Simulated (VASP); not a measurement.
Computed with optB86b-vdW, VASP's PBE PAW potentials (set 64) (plane waves; VASP 6.6.1).

VASP ran on this input.

### KPOINTS
```
K-points
0
Gamma
  6 6 6
```

**INCAR**
```
AGGAC=0.0
ALGO=Normal
EDIFF=1E-7
ENCUT=520
GGA=MK
ISIF=2
ISMEAR=0
LASPH=.TRUE.
LCHARG=.FALSE.
LREAL=.FALSE.
LUSE_VDW=.TRUE.
LWAVE=.FALSE.
NELM=100
PARAM1=0.1234
PARAM2=1.0
PREC=Accurate
SIGMA=0.05
SYSTEM=Mg2Si
```

### POSCAR
```
Mg2Si
1
    0.0000000000     3.1685671911     3.1685671911
    3.1685671911     0.0000000000     3.1685671911
    3.1685671911     3.1685671911     0.0000000000
Mg Si
2 1
Direct
  0.2500000000   0.2500000000   0.2500000000
  0.7500000000   0.7500000000   0.7500000000
  1.0000000000   0.0000000000   0.0000000000
```

POTCAR, in this order: Mg Si (PBE.64 set). Program: vasp_std.

Question: Estimate the energy per atom (σ→0), band gap (on the k-mesh).

Answer: 
```
Property                           Value
------------------------  --------------
energy per atom (σ→0)     -1671 meV/atom
band gap (on the k-mesh)         0.22 eV
```

File OSZICAR:
```
...
DAV:   8    -0.501432657606E+01   -0.39854E-02   -0.11642E-02   280   0.954E-01    0.212E-01
DAV:   9    -0.501434077037E+01   -0.14194E-04   -0.98603E-05   392   0.770E-02    0.137E-01
DAV:  10    -0.501442810028E+01   -0.87330E-04   -0.17240E-04   264   0.905E-02    0.342E-02
DAV:  11    -0.501442444062E+01    0.36597E-05   -0.67418E-06   344   0.132E-02    0.176E-02
DAV:  12    -0.501442387437E+01    0.56625E-06   -0.14621E-05   272   0.184E-02    0.347E-03
DAV:  13    -0.501442384496E+01    0.29413E-07   -0.10987E-06   328   0.572E-03    0.206E-03
DAV:  14    -0.501442386760E+01   -0.22645E-07   -0.39233E-08   208   0.124E-03
   1 F= -.50144239E+01 E0= -.50144212E+01  d E =-.524127E-05
```

The compound is Mg2Si in the antifluorite structure. It was relaxed first.
